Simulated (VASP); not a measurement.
# ScB2 (P6/mmm) in VASP: a series of runs, part 2 of 2

VASP 6.6.1. Earlier steps stand in the parts before.

### 3 Relaxation of cell and atoms, PBEsol

This run uses another cell than the first one, of 10.12 Å³/atom.

INCAR

```
PREC = Accurate
ENCUT = 500
EDIFF = 1E-7
ISMEAR = 0
SIGMA = 0.1
LREAL = F
LASPH = T
NELM = 120
ALGO = Normal
ISIF = 3
LWAVE = F
LCHARG = F
GGA = PS
IBRION = 2
NSW = 80
EDIFFG = -0.02
GGA_COMPAT = F
NELMIN = 4
```

KPOINTS

```
regular mesh
0
Gamma
  9 9 7
```

POSCAR

```
ScB2
1.0
    3.1700000000      0.0000000000      0.0000000000
   -1.5850000000      2.7453005300      0.0000000000
    0.0000000000      0.0000000000      3.4870000000
Sc B
1 2
Direct
    0.0000000000      0.0000000000      0.0000000000
    0.3333333333      0.6666666667      0.5000000000
    0.6666666667      0.3333333333      0.5000000000
```

Potentials or basis: VASP PAW PBE potentials, release 64 (Sc_sv, B).

Launch:

```console
$ cat potpaw_PBE.64/Sc_sv/POTCAR potpaw_PBE.64/B/POTCAR > POTCAR
$ mpirun -np 1 vasp_std > vasp.out
```

OUTCAR:

```text
PREC = Accurate
   ENCUT = 500
   EDIFF = 1E-7
   ISMEAR = 0
   LREAL = F
   LASPH = T
   NELM = 120
   ISIF = 3
   GGA = PS
   IBRION = 2
   NSW = 80
   EDIFFG = -0.02
   NELMIN = 4

 ion  position               nearest neighbor table
   1  0.000  0.000  0.000-   2 2.53   3 2.53   2 2.53   3 2.53   3 2.53   3 2.53   2 2.53   2 2.53
                             3 2.53   3 2.53   2 2.53   2 2.53
   2  0.333  0.667  0.500-   3 1.83   3 1.83   3 1.83   1 2.53   1 2.53   1 2.53   1 2.53   1 2.53
                             1 2.53
   3  0.667  0.333  0.500-   2 1.83   2 1.83   2 1.83   1 2.53   1 2.53   1 2.53   1 2.53   1 2.53
                             1 2.53

  LATTYP: Found a hexagonal cell.
 ALAT       =     3.1700000000
 C/A-ratio  =     1.1000000000

  Lattice vectors:

 A1 = (   3.1700000000,   0.0000000000,   0.0000000000)
[... 313 lines left out ...]
      3     -20.3883      2.00000
      4     -20.3883      2.00000
      5      -5.6281      2.00000
      6       4.5169      2.00000
      7       5.1412      2.00000
      8       5.1412      2.00000
      9       5.5797      2.00000
     10      10.2385      0.00000
     11      10.2385      0.00000
     12      11.0355      0.00000
[... 331 lines left out ...]
 k-point    24 :       0.3333    0.3333    0.1429
  band No.  band energies     occupation
      1     -41.7976      2.00000
      2     -20.7663      2.00000
      3     -20.7663      2.00000
      4     -20.6351      2.00000
      5      -0.7725      2.00000
      6      -0.7725      2.00000
      7       0.6833      2.00000
      8       5.2368      2.00000
      9       5.2368      2.00000
     10       9.6684      0.00000
     11       9.6684      0.00000
     12      10.3997      0.00000

 [... further k-points ...]

------------------------ aborting loop because EDIFF is reached ----------------------------------------

  FORCE on cell =-STRESS in cart. coord.  units (eV):
  Direction    XX          YY          ZZ          XY          YZ          ZX
  --------------------------------------------------------------------------------------
  -------------------------------------------------------------------------------------
  Total       -0.0032206     -0.0032206      0.0078251      0.0000000      0.0000000      0.0000000
  in kB       -0.1745278     -0.1745278      0.4240427      0.0000000      0.0000000      0.0000000
  external PRESSURE =       0.0249957 kB  Pullay stress =       0.0000000 kB
[... 18 lines left out ...]
  FREE ENERGIE OF THE ION-ELECTRON SYSTEM (eV)
  ---------------------------------------------------
  free  energy   TOTEN  =       -23.3497972804 eV

  energy  without entropy=      -23.3434367888  energy(sigma->0) =      -23.34661703

 reached required accuracy - stopping structural energy minimisation
```

OSZICAR:

```text
N       E                     dE             d eps       ncg     rms          rms(c)
DAV:   1     0.112095224609E+03    0.11210E+03   -0.73494E+03  1152   0.138E+03
DAV:   2    -0.185023651019E+02   -0.13060E+03   -0.12740E+03  1184   0.421E+02
DAV:   3    -0.265026827315E+02   -0.80003E+01   -0.72576E+01  1868   0.940E+01
[... 35 lines left out ...]
DAV:   2    -0.233500847247E+02    0.64797E-03   -0.22837E-03  1752   0.837E-01    0.120E-01
DAV:   3    -0.233498117039E+02    0.27302E-03   -0.33403E-04  1868   0.303E-01    0.282E-02
DAV:   4    -0.233497990056E+02    0.12698E-04   -0.16333E-05  1896   0.623E-02    0.136E-02
DAV:   5    -0.233497973055E+02    0.17001E-05   -0.12142E-06  1652   0.149E-02    0.793E-04
DAV:   6    -0.233497972804E+02    0.25067E-07   -0.53771E-08   800   0.316E-03
   4 F= -.23349797E+02 E0= -.23346617E+02  d E =-.471245E-03
```

It took 48 s on 1 thread of Intel Xeon (Emerald Rapids), shared host; peak memory 0.16 GiB.

What came out:

- Free energy: -23.3498 eV
- Relaxed volume: 9.86 Å³/atom
- Relaxed cell: a = 3.127 Å, b = 3.127 Å, c = 3.491 Å, α = 90.00°, β = 90.00°, γ = 120.00°
- Space group after relaxing (to 0.1 Å): P6/mmm (No. 191)
- Energy gained by relaxing: 6.3 meV/atom
- Ionic steps: 4
- Pressure after relaxing: 0.0 GPa
- Band gap on the k mesh: zero (an odd number of electrons rules out a gap without spin polarisation)

Step by step:
| step | energy change (eV) | largest force (eV/Å) | pressure (GPa) | volume (Å³) |
| --- | --- | --- | --- | --- |
| 1 | 0.0000 | 0.0000 | -5.34 | 30.35 |
| 2 | -0.0081 | 0.0000 | 4.99 | 28.89 |
| 3 | -0.0185 | 0.0000 | 0.35 | 29.50 |
| 4 | -0.0190 | 0.0000 | 0.00 | 29.57 |

Final structure:
```yaml
crystal:
  lattice:
    - [3.12716, 0.00000, 0.00000]
    - [-1.56358, 2.70820, 0.00000]
    - [0.00000, 0.00000, 3.49108]
  atoms:
    - { symbol: Sc, position: [0.00000, 0.00000, 0.00000] }
    - { symbol: B, position: [0.33333, 0.66667, 0.50000] }
    - { symbol: B, position: [0.66667, 0.33333, 0.50000] }
```

Caveat: the PAW data sets were made with another functional, which shifts forces and pressure a little; an odd number of electrons without spin polarisation forces a metal; a magnetic or distorted state may lie lower.

### 4 Single point, PBEsol

INCAR

```
  PREC = Accurate
  ENCUT = 500
  EDIFF = 1E-6
  ISMEAR = 0
  SIGMA = 0.1
  LREAL = False
  LASPH = True
  NELM = 120
  ALGO = Normal
  ISIF = 2
  LWAVE = False
  LCHARG = False
  GGA = PS
  NBANDS = 16
  GGA_COMPAT = False
```

KPOINTS is that of step 3.

POSCAR

```
ScB2
1.0
    3.1245060428      0.0000000000      0.0000000000
   -1.5622530214      2.7059016073      0.0000000000
    0.0000000000      0.0000000000      3.4868589609
Sc B
1 2
Direct
    0.0000000000      0.0000000000      0.0000000000
    0.3333333333      0.6666666667      0.5000000000
    0.6666666667      0.3333333333      0.5000000000
```

Launch:

```console
$ cat potpaw_PBE.64/Sc_sv/POTCAR potpaw_PBE.64/B/POTCAR > POTCAR
$ mpirun -np 1 vasp_std > vasp.out
```

Run time: 29 s. Hardware: 1 thread of Intel Xeon 8481C, shared host; peak memory 0.15 GiB.

Results (log left out):

```
Free energy            : -23.3490 eV
Pressure               : 0.6 GPa
Band gap on the k mesh : zero (an odd number of electrons rules out a gap without spin polarisation)
```

Stress tensor (GPa, compression positive):
```
0.55 0.00 0.00
0.00 0.55 0.00
0.00 0.00 0.64
```

Levels at points of the mesh, in eV from the Fermi level:
| k point | band 4 | band 5 | band 6 | band 7 | band 8 | band 9 | band 10 | band 11 | band 12 | band 13 |
| --- | --- | --- | --- | --- | --- | --- | --- | --- | --- | --- |
| (0.00, 0.00, 0.00) | -26.38 | -11.64 | -1.48 | -0.87 | -0.87 | -0.42 | 4.25 | 4.25 | 5.05 | 5.05 |

Caveat: the PAW data sets were made with another functional, which shifts forces and pressure a little; an odd number of electrons without spin polarisation forces a metal; a magnetic or distorted state may lie lower.

### 5 Relaxation of cell and atoms, PBEsol

INCAR

```
  PREC = Accurate
  ENCUT = 500
  EDIFF = 1E-7
  ISMEAR = 0
  SIGMA = 0.1
  LREAL = False
  LASPH = True
  NELM = 120
  ALGO = Normal
  ISIF = 3
  LWAVE = False
  LCHARG = False
  GGA = PS
  IBRION = 2
  NSW = 80
  EDIFFG = -0.02
  GGA_COMPAT = False
  NELMIN = 4
```

KPOINTS

```
Automatic mesh
0
Gamma
  9 9 7
```

POSCAR

```
ScB2
1.0
    3.1234798240      0.0000000000      0.0000000000
   -1.5617399120      2.7050128758      0.0000000000
    0.0000000000      0.0000000000      3.4908345742
Sc B
1 2
Direct
    0.0000000000      0.0000000000      0.0000000000
    0.3333333333      0.6666666667      0.5000042241
    0.6666666667      0.3333333333      0.4999957759
```

Potentials or basis: VASP PAW PBE potentials, release 64 (Sc_sv, B).

Launch:

```console
$ cat potpaw_PBE.64/Sc_sv/POTCAR potpaw_PBE.64/B/POTCAR > POTCAR
$ mpirun -np 1 vasp_std > vasp.out
```

OUTCAR:

```text
PREC = Accurate
   ENCUT = 500
   EDIFF = 1E-7
   ISMEAR = 0
   LREAL = False
   LASPH = True
   NELM = 120
   ISIF = 3
   GGA = PS
   IBRION = 2
   NSW = 80
   EDIFFG = -0.02
   NELMIN = 4

 ion  position               nearest neighbor table
   1  0.000  0.000  0.000-   2 2.51   3 2.51   3 2.51   2 2.51   3 2.51   2 2.51   2 2.51   3 2.51
                             2 2.51   3 2.51   2 2.51   3 2.51
   2  0.333  0.667  0.500-   3 1.80   3 1.80   3 1.80   1 2.51   1 2.51   1 2.51   1 2.51   1 2.51
                             1 2.51
   3  0.667  0.333  0.500-   2 1.80   2 1.80   2 1.80   1 2.51   1 2.51   1 2.51   1 2.51   1 2.51
                             1 2.51

  LATTYP: Found a hexagonal cell.
 ALAT       =     3.1234798240
 C/A-ratio  =     1.1176107325

  Lattice vectors:

 A1 = (   3.1234798240,   0.0000000000,   0.0000000000)
 A2 = (  -1.5617399120,   2.7050128758,   0.0000000000)
 A3 = (   0.0000000000,   0.0000000000,   3.4908345742)

Analysis of symmetry for initial positions (statically):
=====================================================================
 Subroutine PRICEL returns:
 Original cell was already a primitive cell.

 Routine SETGRP: Setting up the symmetry group for a
 hexagonal supercell.

 Subroutine GETGRP returns: Found 24 space group operations
 (whereof 24 operations were pure point group operations)
 out of a pool of 24 trial point group operations.

The static configuration has the point symmetry D_6h.

Analysis of symmetry for dynamics (positions and initial velocities):
=====================================================================
 Subroutine PRICEL returns:
 Original cell was already a primitive cell.

 Routine SETGRP: Setting up the symmetry group for a
 hexagonal supercell.

 Subroutine GETGRP returns: Found 24 space group operations
 (whereof 24 operations were pure point group operations)
 out of a pool of 24 trial point group operations.

The dynamic configuration has the point symmetry D_6h.

 Subroutine INISYM returns: Found 24 space group operations
 (whereof 24 operations are pure point group operations),
 and found     1 'primitive' translations

----------------------------------------------------------------------------------------

                                     Primitive cell

  volume of cell :      29.4942

  direct lattice vectors                    reciprocal lattice vectors
     3.123479824  0.000000000  0.000000000     0.320155742  0.184842004  0.000000000
    -1.561739912  2.705012876  0.000000000     0.000000000  0.369684007  0.000000000
     0.000000000  0.000000000  3.490834574     0.000000000  0.000000000  0.286464448

  length of vectors
     3.123479824  3.123479824  3.490834574     0.369684007  0.369684007  0.286464448

  position of ions in fractional coordinates (direct lattice)
     0.000000000  0.000000000  0.000000000
     0.333333333  0.666666667  0.500004224
     0.666666667  0.333333333  0.499995776

  ion indices of the primitive-cell ions
   primitive index   ion index
                 1           1
                 2           2
                 3           3

[... 62 lines left out ...]
   PREC   = accura    normal or accurate (medium, high low for compatibility)
   ISTART =      0    job   : 0-new  1-cont  2-samecut
   ICHARG =      2    charge: 1-file 2-atom 10-const
   ISPIN  =      1    spin polarized calculation?
   LNONCOLLINEAR =      F non collinear calculations
   LSORBIT =      F    spin-orbit coupling
   LASPH  =      T    aspherical Exc in radial PAW
   ENCUT  =  500.0 eV  36.75 Ry    6.06 a.u.   5.69  5.69  6.36*2*pi/ulx,y,z
   NELM   =    120;   NELMIN=  4; NELMDL= -5     # of ELM steps
   EDIFF  = 0.1E-06   stopping-criterion for ELM
   LREAL  =      F    real-space projection
   EDIFFG = -.2E-01   stopping-criterion for IOM
   NSW    =     80    number of steps for IOM
   IBRION =      2    ionic relax: 0-MD 1-quasi-New 2-CG
   NFREE  =      1    steps in history (QN), initial steepest desc. (CG)
   ISIF   =      3    stress and relaxation
   ISYM   =      2    0-nonsym 1-usesym 2-fastsym
   POTIM  = 0.5000    time-step for ionic-motion
   TEBEG  =    0.0;   TEEND  =   0.0 temperature during run
   PSTRESS=    0.0 pullay stress
   NELECT =      17.0000    total number of electrons
   NUPDOWN=      -1.0000    fix difference up-down
   EMIN   =  10.00;   EMAX   =-10.00  energy-range for DOS
   EFERMI =   0.00;   METHOD = LEGACY
   ISMEAR =     0;   SIGMA  =   0.10  broadening in eV -4-tet -1-fermi 0-gaus
   EFERMI_NEDOS =   21; number of points for ismear=-14 and -15
   IALGO  =     38    algorithm
   IMIX   =      4    mixing-type and parameters
     AMIX     =   0.40;   BMIX     =  1.00
     AMIX_MAG =   1.60;   BMIX_MAG =  1.00
  volume/ion in A,a.u.               =       9.83        66.35
  Fermi-wavevector in a.u.,A,eV,Ry     =   1.362423  2.574607 25.255094  1.856197
  Thomas-Fermi vector in A             =   2.488914
   LORBIT       =      0    0 simple, 1 ext, 2 COOP (PROOUT), +10 PAW based schemes
   GGA     = PS    functional components
   LHFCALC =     F    Hartree Fock is set to
   AEXX    =    0.0000 exact exchange contribution
   IVDW    =     0    specifies the selected vdW correction
   LEPSILON=     F    determine dielectric tensor
   LRPA    =     F    only Hartree local field effects (RPA)
 conjugate gradient relaxation of ions
 non-spin polarized calculation
 Gauss-broadening in eV      SIGMA  =   0.10
  energy-cutoff  :      500.00
  volume of cell :       29.49
 maximum number of plane-waves:       763
 NGX is ok and might be reduce to    24
   NGX = 11   NGY = 11   NGZ = 13

--------------------------------------- Ionic step        1  -------------------------------------------

 number of electron      17.0000003 magnetization

 Free energy of the ion-electron system (eV)
  ---------------------------------------------------
  ext. energy  EPLUGINS =         0.00000000
  ---------------------------------------------------
  free energy    TOTEN  =       -23.34907230 eV

  energy without entropy =      -23.34274099  energy(sigma->0) =      -23.34590664

------------------------ aborting loop because EDIFF is reached ----------------------------------------

  FORCE on cell =-STRESS in cart. coord.  units (eV):
  Direction    XX          YY          ZZ          XY          YZ          ZX
  --------------------------------------------------------------------------------------
  -------------------------------------------------------------------------------------
  Total        0.1211454      0.1211454      0.0437250      0.0000000     -0.0000000      0.0000000
  in kB        6.5808250      6.5808250      2.3752161      0.0000000     -0.0000000      0.0000000
  external PRESSURE =       5.1789553 kB  Pullay stress =       0.0000000 kB
[... 61 lines left out ...]
--------------------------------------- Ionic step        3  -------------------------------------------

 number of electron      17.0000003 magnetization

 Free energy of the ion-electron system (eV)
  ---------------------------------------------------
  ext. energy  EPLUGINS =         0.00000000
  ---------------------------------------------------
  free energy    TOTEN  =       -23.34921118 eV

  energy without entropy =      -23.34285554  energy(sigma->0) =      -23.34603336

 E-fermi :   6.0024     XC(G=0): -12.1056

 val. band max:        5.9825411205   @ k =   0.3333   0.2222   0.1429
 cond. band min:       6.0049603353   @ k =   0.2222   0.0000   0.0000
 fundamental gap:      0.0224192148
 Fermi energy:         6.0023939402

 k-point     1 :       0.0000    0.0000    0.0000
  band No.  band energies     occupation
      1     -41.8888      2.00000
      2     -20.7209      2.00000
      3     -20.3901      2.00000
      4     -20.3901      2.00000
      5      -5.6289      2.00000
      6       4.5122      2.00000
      7       5.1432      2.00000
      8       5.1432      2.00000
      9       5.5772      2.00000
     10      10.2370      0.00000
     11      10.2370      0.00000
     12      11.0313      0.00000
[... 331 lines left out ...]
 k-point    24 :       0.3333    0.3333    0.1429
  band No.  band energies     occupation
      1     -41.7997      2.00000
      2     -20.7683      2.00000
      3     -20.7683      2.00000
      4     -20.6369      2.00000
      5      -0.7724      2.00000
      6      -0.7724      2.00000
      7       0.6826      2.00000
      8       5.2348      2.00000
      9       5.2348      2.00000
     10       9.6653      0.00000
     11       9.6653      0.00000
     12      10.4000      0.00000

 [... further k-points ...]

------------------------ aborting loop because EDIFF is reached ----------------------------------------

  FORCE on cell =-STRESS in cart. coord.  units (eV):
  Direction    XX          YY          ZZ          XY          YZ          ZX
  --------------------------------------------------------------------------------------
  -------------------------------------------------------------------------------------
  Total        0.0022132      0.0022132     -0.0131033      0.0000000     -0.0000000      0.0000000
  in kB        0.1199210      0.1199210     -0.7099828      0.0000000     -0.0000000      0.0000000
  external PRESSURE =      -0.1567136 kB  Pullay stress =       0.0000000 kB
[... 18 lines left out ...]
  FREE ENERGIE OF THE ION-ELECTRON SYSTEM (eV)
  ---------------------------------------------------
  free  energy   TOTEN  =       -23.3492111761 eV

  energy  without entropy=      -23.3428555446  energy(sigma->0) =      -23.34603336

 reached required accuracy - stopping structural energy minimisation
```

CONTCAR:

```text
ScB2
   1.00000000000000
     3.1268473723597126   -0.0000000000000000    0.0000000000000000
    -1.5634236861798563    2.7079292582280092   -0.0000000000000000
     0.0000000000000000   -0.0000000000000000    3.4921929726865084
  Sc              B
     1     2
Direct
     0.0000000000000000    0.0000000000000000    0.0000000000000000
     0.3333333332999970    0.6666666667000030    0.5000042241000031
     0.6666666667000030    0.3333333332999970    0.4999957758999969

  0.00000000E+00  0.00000000E+00  0.00000000E+00
  0.00000000E+00  0.00000000E+00  0.00000000E+00
  0.00000000E+00  0.00000000E+00  0.00000000E+00
```

Run time: 28 s. Hardware: 1 thread of Intel Xeon 8481C, shared host; peak memory 0.16 GiB.

What came out:

```yaml
Free_energy: -23.3492 eV
Relaxed_volume: 9.86 Å³/atom
Relaxed_cell: a = 3.127 Å, b = 3.127 Å, c = 3.492 Å, α = 90.00°, β = 90.00°, γ = 120.00°
Space_group_after_relaxing_to_0.1_Å: P6/mmm (No. 191)
Energy_gained_by_relaxing: 0.0 meV/atom
Ionic_steps: 3
Pressure_after_relaxing: 0.0 GPa
Band_gap_on_the_k_mesh: zero (an odd number of electrons rules out a gap without spin polarisation)
```

Stress tensor (GPa, compression positive):
```
 0.01  0.00  0.00
 0.00  0.01  0.00
 0.00  0.00 -0.07
```

The path:
```
step  energy change (eV)  largest force (eV/Å)  pressure (GPa)  volume (Å³)
   1              0.0000                0.0000            0.52        29.49
   2              0.0000                0.0000           -0.44        29.63
   3             -0.0001                0.0000           -0.02        29.57
```

Final structure:
```
Sc B
1.0
     3.12685    0.00000    0.00000
    -1.56342    2.70793    0.00000
     0.00000    0.00000    3.49219
Sc B
1 2
Direct
  0.00000 0.00000 0.00000
  0.33333 0.66667 0.50000
  0.66667 0.33333 0.50000
```

Caveat: the PAW data sets were made with another functional, which shifts forces and pressure a little; an odd number of electrons without spin polarisation forces a metal; a magnetic or distorted state may lie lower.

### 6 Summary

```tsv
task	cell	k mesh	gap on the mesh (eV)	pressure (GPa)	relaxed volume (Å³/atom)
single point	a = 3.123, b = 3.123, c = 3.491 Å, angles 90.0, 90.0, 120.0°, 3 atoms	10 × 10 × 5	none	0.6	-
relaxation of cell and atoms	relaxed from a = 3.170, b = 3.170, c = 3.487 Å, angles 90.0, 90.0, 120.0°, 3 atoms	9 × 9 × 7	none	0.0	9.86
single point	a = 3.125, b = 3.125, c = 3.487 Å, angles 90.0, 90.0, 120.0°, 3 atoms	9 × 9 × 7	none	0.6	-
relaxation of cell and atoms	relaxed from a = 3.123, b = 3.123, c = 3.491 Å, angles 90.0, 90.0, 120.0°, 3 atoms	9 × 9 × 7	none	0.0	9.86
```

Alike in all rows: level PBEsol; potentials or basis VASP PAW PBE potentials, release 64 (Sc_sv, B); no spin polarisation; cutoff (eV) 500; smearing gaussian 0.1 eV.

Caveats: the PAW data sets were made with another functional, which shifts forces and pressure a little; an odd number of electrons without spin polarisation forces a metal; a magnetic or distorted state may lie lower.

Absolute energies hang on the potentials; compare differences alone.

The gap in the log of VASP goes by the Fermi energy; the results here count the filled bands.